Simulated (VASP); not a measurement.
# CmSe2: structure and properties in VASP, part 4 of 5

Wanted: the relaxed cell of CmSe2 and its properties. Left out of this account: 1 further run (orbitals: starting orbitals for a run that is left out). The start is a cell from a database of measured crystal structures.

VASP 6.6.1; r2SCAN, spin-polarised from a ferromagnetic start; plane waves and PAW (Cm, Se).

Still holding for the runs below: The magnetic state follows from one typed start and may not be the lowest. The k-mesh is coarse for a metal. Without U or exact exchange the f electrons of Cm come out too delocalised, which can shrink the cell and pin f bands at the Fermi level.

So far, moment of the cell, from the last line of the log (μB): 14.0 in steps 2, 3 and 4. The relaxed cell has a = 4.115, c = 8.449 Å (conventional setting).

### 5. Bands along the symmetry lines (r2SCAN)

Levels along the symmetry lines show where the bands peak and cross; KPOINTS_OPT computes them in the converged potential.

The input, INCAR:

```
SYSTEM = CmSe2
PREC = Accurate
ENCUT = 400
EDIFF = 1E-06
NELM = 150
ISMEAR = 0
SIGMA = 0.05
LREAL = .FALSE.
ALGO = Normal
METAGGA = R2SCAN
LASPH = .TRUE.
NBANDS = 50
ISPIN = 2
MAGMOM = 6.544 6.544 -0.045 -0.045 -0.024 -0.024
LMAXMIX = 6
AMIX = 0.2
BMIX = 1E-04
AMIX_MAG = 0.8
BMIX_MAG = 1E-04
LORBIT = 11
LWAVE = .FALSE.
LCHARG = .FALSE.
KPAR = 2
```

The input, POSCAR:

```
CmSe2
1.0
    4.1145536129      0.0000000000      0.0000000000
    0.0000000000      4.1145536129      0.0000000000
    0.0000000000      0.0000000000      8.4492950962
Cm Se
2 4
Direct
    0.0000000000      0.5000000000      0.7260808710
    0.5000000000      0.0000000000      0.2739191290
    0.0000000000      0.5000000000      0.3688246974
    0.5000000000      0.0000000000      0.6311753026
    0.5000000000      0.5000000000      0.0000000000
    0.0000000000      0.0000000000      0.0000000000
```

The input, KPOINTS:

```
Automatic mesh
0
Gamma
7 7 3
0 0 0
```

The input, KPOINTS_OPT:

```
Line mode
16
Line-mode
Reciprocal
  0.00000000   0.00000000   0.00000000 GAMMA
  0.00000000   0.50000000   0.00000000 X

  0.00000000   0.50000000   0.00000000 X
  0.50000000   0.50000000   0.00000000 M

  0.50000000   0.50000000   0.00000000 M
  0.00000000   0.00000000   0.00000000 GAMMA

  0.00000000   0.00000000   0.00000000 GAMMA
  0.00000000   0.00000000   0.50000000 Z

  0.00000000   0.00000000   0.50000000 Z
  0.00000000   0.50000000   0.50000000 R

  0.00000000   0.50000000   0.50000000 R
  0.50000000   0.50000000   0.50000000 A

  0.50000000   0.50000000   0.50000000 A
  0.00000000   0.00000000   0.50000000 Z

  0.00000000   0.50000000   0.00000000 X
  0.00000000   0.50000000   0.50000000 R

  0.50000000   0.50000000   0.00000000 M
  0.50000000   0.50000000   0.50000000 A
```

Potentials, in the order of the species: Cm and Se (PBE family, release 64).

On the command line:

```console
mpirun -np 2 vasp_std
```

Output:

```text
[... set-up lines as in an earlier step ...]
 entering main loop
       N       E                     dE             d eps       ncg     rms          rms(c)
DAV:   1     0.300468884255E+03    0.30047E+03   -0.21899E+04  4000   0.119E+03
DAV:   2    -0.162530625494E+03   -0.46300E+03   -0.43269E+03  4088   0.314E+02
DAV:   3    -0.259710632059E+03   -0.97180E+02   -0.93266E+02  4652   0.132E+02
DAV:   4    -0.269876177407E+03   -0.10166E+02   -0.99998E+01  6392   0.357E+01
DAV:   5    -0.270162993720E+03   -0.28682E+00   -0.28369E+00  5606   0.551E+00    0.521E+01
DAV:   6    -0.278433785466E+03   -0.82708E+01   -0.13812E+02  6170   0.110E+02    0.834E+01
DAV:   7    -0.254236605454E+03    0.24197E+02   -0.30242E+01  5658   0.308E+01    0.452E+01
DAV:   8    -0.257125823387E+03   -0.28892E+01   -0.69129E+00  5260   0.135E+01    0.348E+01
DAV:   9    -0.257410663543E+03   -0.28484E+00   -0.42114E+00  5636   0.137E+01    0.374E+01
DAV:  10    -0.253366068435E+03    0.40446E+01   -0.34693E+00  5616   0.977E+00    0.413E+01
DAV:  11    -0.254219830309E+03   -0.85376E+00   -0.30685E+00  6020   0.959E+00    0.298E+01
DAV:  12    -0.256894325788E+03   -0.26745E+01   -0.16518E+00  5426   0.643E+00    0.194E+01
DAV:  13    -0.256731370011E+03    0.16296E+00   -0.28461E-01  5498   0.434E+00    0.150E+01
DAV:  14    -0.256963680602E+03   -0.23231E+00   -0.92506E-02  5158   0.172E+00    0.118E+01
DAV:  15    -0.256953877735E+03    0.98029E-02   -0.27380E-02  5984   0.111E+00    0.105E+01
DAV:  16    -0.256917459019E+03    0.36419E-01   -0.17998E-02  5212   0.671E-01    0.908E+00
DAV:  17    -0.256959540364E+03   -0.42081E-01   -0.75722E-02  4880   0.128E+00    0.521E+00
DAV:  18    -0.257016854446E+03   -0.57314E-01   -0.32777E-02  5552   0.869E-01    0.301E+00
DAV:  19    -0.257004599169E+03    0.12255E-01   -0.42817E-03  5840   0.486E-01    0.294E+00
DAV:  20    -0.257026886430E+03   -0.22287E-01   -0.18144E-02  5930   0.122E+00    0.600E-01
DAV:  21    -0.257027376769E+03   -0.49034E-03   -0.57869E-03  6334   0.352E-01    0.398E-01
DAV:  22    -0.257027408026E+03   -0.31257E-04   -0.55901E-04  5664   0.134E-01    0.674E-01
DAV:  23    -0.257026489842E+03    0.91818E-03   -0.75787E-04  6238   0.180E-01    0.619E-01
DAV:  24    -0.257026301697E+03    0.18814E-03   -0.93654E-04  6242   0.125E-01    0.261E-01
DAV:  25    -0.257026301782E+03   -0.85066E-07   -0.19951E-04  5996   0.558E-02    0.208E-01
DAV:  26    -0.257026230819E+03    0.70963E-04   -0.28408E-04  5080   0.896E-02    0.546E-02
DAV:  27    -0.257026254542E+03   -0.23723E-04   -0.56777E-05  5768   0.506E-02    0.588E-02
DAV:  28    -0.257026251176E+03    0.33658E-05   -0.10389E-05  5852   0.173E-02    0.116E-02
DAV:  29    -0.257026249233E+03    0.19435E-05   -0.45171E-06  4168   0.102E-02    0.196E-02
DAV:  30    -0.257026249842E+03   -0.60972E-06   -0.48520E-07  2200   0.570E-03
   1 F= -.25702625E+03 E0= -.25702542E+03  d E =-.165714E-02  mag=    13.9734
 Start KPOINTS_OPT (optional k-point list driver)
k-point batch [1-20\144]
       N       E                     dE             ncg
DAV:   1     0.704643809344E+04   -0.86450E+04     4000
DAV:   2    -0.266238669328E+04   -0.97088E+04     4112
DAV:   3    -0.453531343919E+04   -0.18729E+04     4604
DAV:   4    -0.469672050960E+04   -0.16141E+03     6168
DAV:   5    -0.470305477055E+04   -0.63343E+01     6516
DAV:   6    -0.470327221067E+04   -0.21744E+00     5742
DAV:   7    -0.470327869354E+04   -0.64829E-02     5676
DAV:   8    -0.470327907651E+04   -0.38298E-03     6254
DAV:   9    -0.470327908573E+04   -0.92132E-05     4100
DAV:  10    -0.470327908615E+04   -0.42046E-06     3190
[...]
k-point batch [141-144\144]
       N       E                     dE             ncg
DAV:   1     0.282802840152E+05   -0.58233E+04      800
DAV:   2     0.263821530386E+05   -0.18981E+04      840
DAV:   3     0.260150368879E+05   -0.36712E+03      948
DAV:   4     0.259857198928E+05   -0.29317E+02     1192
DAV:   5     0.259843251867E+05   -0.13947E+01     1278
DAV:   6     0.259842957787E+05   -0.29408E-01     1098
DAV:   7     0.259842949463E+05   -0.83242E-03     1100
DAV:   8     0.259842948932E+05   -0.53107E-04     1250
DAV:   9     0.259842948927E+05   -0.43215E-06      824
```

Wall time 17 min (2 MPI ranks of Intel Xeon 6975P-C (Granite Rapids), shared host); peak memory 0.86 GiB.

Parts of OUTCAR (step 5):

```text
   k-points           NKPTS =     20   k-points in BZ     NKDIM =     20   number of bands    NBANDS=     50

   NELECT =      60.0000    total number of electrons

 E-fermi :   7.3436

 spin component 1
 k-point     1 :       0.0000    0.0000    0.0000
  band No.  band energies     occupation
    ...
     33       4.9867      1.00000
     34       6.2876      1.00000
     35       6.2876      1.00000
     36       6.3143      1.00000
     37       7.1146      1.00000
     38       8.1092      0.00000
     39       8.1092      0.00000
     40       9.0331      0.00000
     41       9.5286      0.00000
     42       9.7269      0.00000
    ...

 k-point     2 :       0.1429    0.0000    0.0000
  band No.  band energies     occupation
    ...
     32       4.7046      1.00000
     33       4.8568      1.00000
     34       5.8146      1.00000
     35       5.8238      1.00000
     36       6.3710      1.00000
     37       7.5630      0.00000
     38       7.5962      0.00000
     39       7.7476      0.00000
     40       9.3069      0.00000
     41       9.3407      0.00000
    ...

  Total        0.0167893      0.0167893      0.0224053      0.0000000      0.0000000      0.0000000
  in kB        0.1880517      0.1880517      0.2509543      0.0000000      0.0000000      0.0000000
  external PRESSURE =       0.2090192 kB  Pullay stress =       0.0000000 kB

 POSITION                                       TOTAL-FORCE (eV/Angst)
 -----------------------------------------------------------------------------------
      0.00000      2.05728      6.13487        -0.000000     -0.000000      0.009203
      2.05728      0.00000      2.31442         0.000000     -0.000000     -0.009203
      0.00000      2.05728      3.11631        -0.000000     -0.000000     -0.006254
      2.05728      0.00000      5.33299        -0.000000      0.000000      0.006254
      2.05728      2.05728      0.00000        -0.000000      0.000000      0.000000
      0.00000      0.00000      0.00000        -0.000000     -0.000000      0.000000
 -----------------------------------------------------------------------------------
    total drift:                               -0.000000      0.000000     -0.000000

  FREE ENERGIE OF THE ION-ELECTRON SYSTEM (eV)
  ---------------------------------------------------
  free  energy   TOTEN  =      -257.0262498424 eV

  energy  without entropy=     -257.0245927032  energy(sigma->0) =     -257.02542127

 magnetization (x)
# of ion       s       p       d       f       tot
--------------------------------------------------
    1        0.023  -0.365   0.132   6.753   6.544
    2        0.023  -0.365   0.132   6.753   6.544
    3       -0.002  -0.047   0.004   0.000  -0.045
    4       -0.002  -0.047   0.004   0.000  -0.045
    5        0.002  -0.028   0.002   0.000  -0.024
    6        0.002  -0.028   0.002   0.000  -0.024
--------------------------------------------------
tot          0.046  -0.879   0.276  13.507  12.950

[... 9 parts as in an earlier step ...]

[... 12 further parts left out ...]
```

Spin-orbit coupling is off here; with elements this heavy it splits and shifts levels by tenths of an eV or more.

Numbers from this step:

| Property | Result |
| --- | --- |
| SCF cycles | 30 |
| bands | 50 |
| free energy (TOTEN) | -257.0262 eV |
| Fermi energy | 7.344 eV |
| pressure | 0.02090 GPa |

Spin up. Electronic bands along the path, in eV, zero at the Fermi level; # counts the bands kept:

| point | #22 | #23 | #24 | #25 | #26 | #27 | #28 | #29 |
| --- | --- | --- | --- | --- | --- | --- | --- | --- |
| Γ | -1.06 | -1.06 | -1.03 | -0.23 | 0.77 | 0.77 | 1.69 | 2.19 |
| 0.47 of the way | -2.05 | -1.80 | -1.04 | -0.50 | -0.42 | 1.21 | 1.93 | 2.16 |
| X | -2.53 | -2.50 | -2.50 | -1.95 | -1.95 | 2.49 | 2.49 | 3.33 |
| 0.47 of the way | -2.70 | -2.00 | -2.00 | 0.18 | 0.18 | 2.24 | 2.24 | 3.69 |
| M | -2.97 | -2.15 | -2.15 | 2.24 | 2.24 | 3.05 | 3.05 | 3.46 |
| 0.47 of the way | -2.66 | -1.72 | -1.67 | -1.50 | 1.59 | 2.13 | 2.37 | 3.25 |
| Γ | -1.06 | -1.06 | -1.03 | -0.23 | 0.77 | 0.77 | 1.69 | 2.19 |
| 0.47 of the way | -1.59 | -1.05 | -1.05 | -0.04 | 0.82 | 0.82 | 2.01 | 2.19 |
| Z | -2.31 | -1.03 | -1.03 | 0.24 | 0.88 | 0.88 | 1.82 | 2.51 |
| 0.53 of the way | -2.18 | -2.06 | -1.60 | -0.67 | -0.31 | 1.65 | 1.74 | 1.92 |
| R | -2.90 | -2.24 | -2.24 | -1.18 | -1.18 | 2.72 | 2.72 | 2.91 |
| 0.47 of the way | -2.66 | -1.98 | -1.98 | 0.26 | 0.26 | 2.37 | 2.37 | 3.38 |
| A | -2.57 | -2.26 | -2.26 | 2.24 | 2.24 | 2.35 | 2.35 | 3.34 |
| 0.53 of the way | -2.26 | -2.24 | -1.90 | -1.70 | 1.47 | 2.19 | 2.42 | 2.89 |
| Z | -2.31 | -1.03 | -1.03 | 0.24 | 0.88 | 0.88 | 1.82 | 2.51 |
| jump to X | -2.53 | -2.50 | -2.50 | -1.95 | -1.95 | 2.49 | 2.49 | 3.33 |
| 0.53 of the way | -2.81 | -2.36 | -2.36 | -1.45 | -1.45 | 2.68 | 2.68 | 2.96 |
| R | -2.90 | -2.24 | -2.24 | -1.18 | -1.18 | 2.72 | 2.72 | 2.91 |
| jump to M | -2.97 | -2.15 | -2.15 | 2.24 | 2.24 | 3.05 | 3.05 | 3.46 |
| 0.53 of the way | -2.77 | -2.21 | -2.21 | 2.24 | 2.24 | 2.89 | 2.89 | 3.21 |
| A | -2.57 | -2.26 | -2.26 | 2.24 | 2.24 | 2.35 | 2.35 | 3.34 |

Of the projections kept (Cm, Se), the largest for each band there; the rest of the weight can lie on other orbitals:

| point | #22 | #23 | #24 | #25 | #26 | #27 | #28 | #29 |
| --- | --- | --- | --- | --- | --- | --- | --- | --- |
| Γ | Se 0.69 | Se 0.69 | Se 0.86 | Cm 0.87 | Se 0.76 | Se 0.76 | Cm 0.78 | Cm 0.58 |
| X | Se 0.53 | Se 0.56 | Se 0.56 | Se 0.59 | Se 0.59 | Cm 0.79 | Cm 0.79 | Cm 0.85 |
| M | Cm 0.67 | Se 0.59 | Se 0.59 | Se 0.87 | Se 0.87 | Cm 0.78 | Cm 0.78 | Cm 0.86 |
| Γ | Se 0.69 | Se 0.69 | Se 0.86 | Cm 0.87 | Se 0.76 | Se 0.76 | Cm 0.78 | Cm 0.58 |
| Z | Se 0.57 | Se 0.70 | Se 0.70 | Cm 0.89 | Se 0.81 | Se 0.81 | Se 0.53 | Cm 0.93 |
| R | Se 0.58 | Se 0.56 | Se 0.56 | Se 0.72 | Se 0.72 | Cm 0.87 | Cm 0.87 | Cm 0.75 |

Spin down. Electronic bands along the path, in eV, zero at the Fermi level; # counts the bands kept:

| point | #7 | #8 | #9 | #10 | #11 | #12 | #13 | #14 |
| --- | --- | --- | --- | --- | --- | --- | --- | --- |
| Γ | -2.78 | -1.82 | -1.82 | -1.01 | 0.48 | 0.76 | 0.76 | 1.52 |
| 0.47 of the way | -3.10 | -2.48 | -2.45 | -1.28 | -0.61 | -0.49 | 1.21 | 1.52 |
| X | -2.84 | -2.84 | -2.81 | -2.81 | -2.38 | -2.38 | 1.57 | 1.57 |
| 0.47 of the way | -2.75 | -2.75 | -2.38 | -2.38 | 0.02 | 0.02 | 1.60 | 1.60 |
| M | -3.16 | -3.16 | -2.28 | -2.28 | 1.52 | 1.52 | 1.54 | 1.54 |
| 0.47 of the way | -3.01 | -2.93 | -2.09 | -1.87 | -1.72 | 1.23 | 1.57 | 1.57 |
| Γ | -2.78 | -1.82 | -1.82 | -1.01 | 0.48 | 0.76 | 0.76 | 1.52 |
| 0.47 of the way | -2.79 | -1.79 | -1.79 | -1.61 | 0.63 | 0.74 | 0.74 | 1.43 |
| Z | -2.81 | -2.52 | -1.76 | -1.76 | 0.71 | 0.71 | 0.94 | 1.18 |
| 0.53 of the way | -3.11 | -2.47 | -2.33 | -2.01 | -0.92 | -0.60 | 1.23 | 1.54 |
| R | -2.89 | -2.89 | -2.71 | -2.71 | -1.71 | -1.71 | 1.56 | 1.56 |
| 0.47 of the way | -2.86 | -2.86 | -2.28 | -2.28 | 0.03 | 0.03 | 1.63 | 1.63 |
| A | -2.66 | -2.66 | -2.33 | -2.33 | 1.52 | 1.52 | 1.58 | 1.58 |
| 0.53 of the way | -3.13 | -2.49 | -2.45 | -2.10 | -1.94 | 1.02 | 1.51 | 1.64 |
| Z | -2.81 | -2.52 | -1.76 | -1.76 | 0.71 | 0.71 | 0.94 | 1.18 |
| jump to X | -2.84 | -2.84 | -2.81 | -2.81 | -2.38 | -2.38 | 1.57 | 1.57 |
| 0.53 of the way | -2.87 | -2.87 | -2.77 | -2.77 | -1.94 | -1.94 | 1.56 | 1.56 |
| R | -2.89 | -2.89 | -2.71 | -2.71 | -1.71 | -1.71 | 1.56 | 1.56 |
| jump to M | -3.16 | -3.16 | -2.28 | -2.28 | 1.52 | 1.52 | 1.54 | 1.54 |
| 0.53 of the way | -2.89 | -2.89 | -2.31 | -2.31 | 1.52 | 1.52 | 1.56 | 1.56 |
| A | -2.66 | -2.66 | -2.33 | -2.33 | 1.52 | 1.52 | 1.58 | 1.58 |

Of the projections kept (Cm, Se), the largest for each band there; the rest of the weight can lie on other orbitals:

| point | #7 | #8 | #9 | #10 | #11 | #12 | #13 | #14 |
| --- | --- | --- | --- | --- | --- | --- | --- | --- |
| Γ | Se 0.76 | Se 0.79 | Se 0.79 | Se 0.92 | Cm 0.87 | Se 0.75 | Se 0.75 | Cm 0.97 |
| X | Se 0.84 | Se 0.84 | Se 0.91 | Se 0.91 | Se 0.82 | Se 0.82 | Cm 0.99 | Cm 0.99 |
| M | Se 0.82 | Se 0.82 | Se 0.82 | Se 0.82 | Cm 0.75 | Cm 0.75 | Cm 0.98 | Cm 0.98 |
| Γ | Se 0.76 | Se 0.79 | Se 0.79 | Se 0.92 | Cm 0.87 | Se 0.75 | Se 0.75 | Cm 0.97 |
| Z | Se 0.75 | Se 0.85 | Se 0.80 | Se 0.80 | Se 0.68 | Se 0.68 | Cm 0.91 | Cm 0.89 |
| R | Se 0.87 | Se 0.87 | Se 0.85 | Se 0.85 | Se 0.83 | Se 0.83 | Cm 0.99 | Cm 0.99 |

There is no gap at this level.

(Continued in part 5 of 5.)

[Lines on the potential files, build, host, timing and source positions are cut from VASP's logs without a mark.]

[Logs are printed without paths, hosts, clocks, repeated set-up lines and the standing remarks that a program may print on its own settings, such as how far it seeks lower states.]

[Hosts, paths, dates, database ids (printed as entryN), source tags and the programs' standing remarks are cut or masked in the printed files.]

[A measured line is paired with the nearest computed mode of its activity, which favours agreement.]

[In band tables of VASP the shares of atoms and orbitals are scaled to a sum of 1 inside the atoms' spheres.]
